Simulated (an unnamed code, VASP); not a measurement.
**Cross-check of CdO between VASP and the unnamed code**

Wanted: the spread between two codes on one cell, functional and k mesh. The cell is taken from a series of runs on this material, whose earlier steps may have relaxed, scaled, displaced or heated it; both programs get it as it stands.

Program: the unnamed code. Level of theory: plane waves, with VASP 6.6.1 beside it; HSE06. Results are calculated unless marked as measured.

**1. The structure**

It takes space group Fm-3m (No. 225, cubic). The conventional cell has a = 4.595 Å, b = 4.595 Å, c = 4.595 Å, α = 90.00°, β = 90.00°, γ = 90.00°. Nearest to Cd lie 6 O at 2.30 Å. O has 6 Cd at 2.30 Å nearest. Farther neighbours and most contacts between anions are not listed.

Structure file:

```cif
data_structure
_symmetry_space_group_name_H-M 'Fm-3m'
_symmetry_Int_Tables_number 225
_cell_length_a 4.5948
_cell_length_b 4.5948
_cell_length_c 4.5948
_cell_angle_alpha 90.000
_cell_angle_beta 90.000
_cell_angle_gamma 90.000
_cell_volume 97.01
loop_
_atom_site_label
_atom_site_type_symbol
_atom_site_symmetry_multiplicity
_atom_site_Wyckoff_symbol
_atom_site_fract_x
_atom_site_fract_y
_atom_site_fract_z
_atom_site_occupancy
Cd1 Cd 4 a 0.00000 0.00000 0.00000 1
O1 O 4 b 0.50000 0.00000 0.00000 1
```

**2. VASP: single point, HSE06**

With cell and atoms fixed, the geometry can't cause a difference; cores, projectors, grids and the points listed under the comparison can.

Lines of VASP's logs that name or quote its potential files are left out.

The run reads the wave functions of an earlier VASP run, which isn't shown here.

Contents of INCAR:

```
SYSTEM = CdO
PREC = Accurate
ENCUT = 520
EDIFF = 1E-06
NELM = 100
ISMEAR = -1
SIGMA = 0.02
LREAL = .FALSE.
ALGO = Normal
LHFCALC = .TRUE.
AEXX = 0.25
GGA = PE
HFSCREEN = 0.208
LASPH = .TRUE.
NBANDS = 15
PRECFOCK = Fast
LORBIT = 11
LWAVE = .FALSE.
LCHARG = .FALSE.
KPAR = 8
ISIF = 2
```

Contents of POSCAR:

```
CdO
1.0
    0.0000000000      2.2974060010      2.2974060010
    2.2974060010      0.0000000000      2.2974060010
    2.2974060010      2.2974060010      0.0000000000
Cd O
1 1
Direct
    0.0000000000      0.0000000000      0.0000000000
    0.5000000000      0.5000000000      0.5000000000
```

Contents of KPOINTS:

```
Automatic mesh
0
Gamma
7 7 7
0 0 0
```

PAW data sets: Cd and O (PBE family, release 64).

Started as:

```bash
$ mpirun -np 8 vasp_std
```

Numbers of over 12 decimals in the logs are rounded to 6 here.

The log of the run:

```text
[banner, memory and clock lines left out]
running    8 mpi-ranks, on    1 nodes
 distrk:  each k-point on    1 cores,    8 groups
 distr:  one band on    1 cores,    1 groups

 POSCAR found type information on POSCAR CdO
 POSCAR found :  2 types and       2 ions
|                                                                             |
|           W    W    AA    RRRRR   N    N  II  N    N   GGGG   !!!           |
|           W    W   A  A   R    R  NN   N  II  NN   N  G    G  !!!           |
|           W    W  A    A  R    R  N N  N  II  N N  N  G       !!!           |
|           W WW W  AAAAAA  RRRRR   N  N N  II  N  N N  G  GGG   !            |
|           WW  WW  A    A  R   R   N   NN  II  N   NN  G    G                |
|           W    W  A    A  R    R  N    N  II  N    N   GGGG   !!!           |
|                                                                             |
|     For optimal performance we recommend to set                             |
|       NCORE = 2 up to number-of-cores-per-socket                            |
|     NCORE specifies how many cores store one orbital (NPAR=cpu/NCORE).      |
|     This setting can greatly improve the performance of VASP for DFT.       |
|     The default, NCORE=1 might be grossly inefficient on modern             |
|     multi-core architectures or massively parallel machines. Do your        |
|     Unfortunately you need to use the default for GW and RPA                |
|     calculations (for HF NCORE is supported but not extensively tested      |
|     yet).                                                                   |
|                                                                             |

 LDA part: xc-table for (Slater+PW92), standard interpolation
 found WAVECAR, reading the header
 POSCAR, INCAR and KPOINTS ok, starting setup
 FFT: planning ... GRIDC
 FFT: planning ... GRID_SOFT
 FFT: planning ... GRID
 reading WAVECAR
 the WAVECAR file was read successfully
 initial charge from wavefunction
 entering main loop
       N       E                     dE             d eps       ncg     rms          rms(c)
DAV:   1    -0.990839443826E+01   -0.99084E+01   -0.40378E-01   607   0.683E+00    0.137E+00
DAV:   2    -0.991199332092E+01   -0.35989E-02   -0.28766E-02   635   0.195E+00    0.873E-01
DAV:   3    -0.990994722813E+01    0.20461E-02   -0.33934E-03   740   0.711E-01    0.530E-01
DAV:   4    -0.990961822240E+01    0.32901E-03   -0.41160E-04   719   0.311E-01    0.323E-01
DAV:   5    -0.990949182900E+01    0.12639E-03   -0.10050E-04   649   0.136E-01    0.192E-01
DAV:   6    -0.990945274683E+01    0.39082E-04   -0.19952E-05   642   0.472E-02    0.114E-01
DAV:   7    -0.990943905919E+01    0.13688E-04   -0.43013E-06   649   0.251E-02    0.687E-02
DAV:   8    -0.990943478185E+01    0.42773E-05   -0.18487E-06   571   0.162E-02    0.412E-02
DAV:   9    -0.990943337681E+01    0.14050E-05   -0.69046E-07   363   0.103E-02    0.248E-02
DAV:  10    -0.990943283218E+01    0.54463E-06   -0.24952E-07   363   0.616E-03
   1 F= -.99094328E+01 E0= -.99094328E+01  d E =-.722422E-11
```

OUTCAR, selected parts (step 2):

```text
ion  position               nearest neighbor table
   1  0.000  0.000  0.000-   2 2.30   2 2.30   2 2.30   2 2.30   2 2.30   2 2.30
   2  0.500  0.500  0.500-   1 2.30   1 2.30   1 2.30   1 2.30   1 2.30   1 2.30

  LATTYP: Found a face centered cubic cell.
 ALAT       =     4.5948120020

 Subroutine GETGRP returns: Found 48 space group operations
 (whereof 48 operations were pure point group operations)

The static configuration has the point symmetry O_h .

 Found     20 irreducible k-points:

   k-points           NKPTS =     20   k-points in BZ     NKDIM =    343   number of bands    NBANDS=     15

   dimension x,y,z NGX =    24 NGY =   24 NGZ =   24
   dimension x,y,z NGXF=    48 NGYF=   48 NGZF=   48

   ENCUT  =  520.0 eV  38.22 Ry    6.18 a.u.   6.04  6.04  6.04*2*pi/ulx,y,z

   NELECT =      18.0000    total number of electrons

 k-points in reciprocal lattice and weights: Automatic mesh
   0.00000000  0.00000000  0.00000000       0.003
   0.14285714  0.00000000  0.00000000       0.023
   0.28571429  0.00000000  0.00000000       0.023
   0.42857143  0.00000000  0.00000000       0.023
   0.14285714  0.14285714  0.00000000       0.017
   0.28571429  0.14285714  0.00000000       0.070
   0.42857143  0.14285714  0.00000000       0.070
  -0.42857143  0.14285714  0.00000000       0.070
  -0.28571429  0.14285714  0.00000000       0.070
[...]
-0.42857143  0.42857143  0.14285714       0.070
  -0.28571429  0.42857143  0.14285714       0.070

  exchange ACFDT corr.  =         0.00000000  see jH, gK, PRB 81, 115126

 average (electrostatic) potential at core
       1 -30.6426       2 -65.2456

 E-fermi :   2.0285

 k-point     1 :       0.0000    0.0000    0.0000
  band No.  band energies     occupation
    ...
      5      -5.6770      2.00000
      6      -5.6770      2.00000
      7       0.0015      2.00000
      8       0.0015      2.00000
      9       0.0015      2.00000
     10       2.7060      0.00000
     11      18.3394      0.00000
     12      20.9502      0.00000
     13      20.9502      0.00000
     14      20.9502      0.00000
    ...

 k-point     2 :       0.1429    0.0000    0.0000
  band No.  band energies     occupation
    ...
      5      -5.7728      2.00000
      6      -5.7728      2.00000
      7      -1.2147      2.00000
      8       0.3365      2.00000
      9       0.3365      2.00000
     10       4.2557      0.00000
     11      16.3284      0.00000
     12      19.7394      0.00000
     13      19.7394      0.00000
     14      20.5744      0.00000
    ...

 k-point     3 :       0.2857    0.0000    0.0000
  band No.  band energies     occupation
    ...
      5      -5.5640      2.00000
      6      -5.5640      2.00000
      7      -2.3502      2.00000
      8       1.0354      2.00000
      9       1.0355      2.00000
     10       6.3463      0.00000
     11      13.3171      0.00000
     12      17.4570      0.00000
     13      17.4570      0.00000
     14      21.0321      0.00000
    ...

  Total        2.2009493      2.2009493      2.2009493      0.0000000      0.0000000     -0.0000000
  in kB      145.4043390    145.4043390    145.4043390      0.0000000      0.0000000     -0.0000000
  external PRESSURE =     145.4043390 kB  Pullay stress =       0.0000000 kB

  energy-cutoff  :      520.00
  volume of cell :       24.25
      direct lattice vectors                 reciprocal lattice vectors
     0.000000000  2.297406001  2.297406001    -0.217636761  0.217636761  0.217636761
     2.297406001  0.000000000  2.297406001     0.217636761 -0.217636761  0.217636761
     2.297406001  2.297406001  0.000000000     0.217636761  0.217636761 -0.217636761

 POSITION                                       TOTAL-FORCE (eV/Angst)
 -----------------------------------------------------------------------------------
      0.00000      0.00000      0.00000         0.000000     -0.000000      0.000000
      2.29741      2.29741      2.29741        -0.000000      0.000000     -0.000000
 -----------------------------------------------------------------------------------
    total drift:                                0.000003      0.000001     -0.000002

  FREE ENERGIE OF THE ION-ELECTRON SYSTEM (eV)
  ---------------------------------------------------
  free  energy   TOTEN  =        -9.9094328322 eV

  energy  without entropy=       -9.9094328322  energy(sigma->0) =       -9.90943283

 total charge
# of ion       s       p       d       tot
------------------------------------------
    1        0.315   0.283   9.710  10.308
    2        1.570   3.440   0.000   5.010
--------------------------------------------------
tot          1.886   3.723   9.710  15.318

[... 3 further parts left out ...]
```

The run ends at a pressure of 14.54 GPa.

[end of part 1 of 2]

[Lines on the potential files, build, host, timing and source positions are cut from VASP's logs without a mark.]

[Logs are printed without paths, hosts, clocks, repeated set-up lines and the standing remarks that a program may print on its own settings, such as how far it seeks lower states.]

[Hosts, paths, dates, database ids (printed as entryN), source tags and the programs' standing remarks are cut or masked in the printed files.]

[VASP runs that did not converge can be left out without a line of their own.]
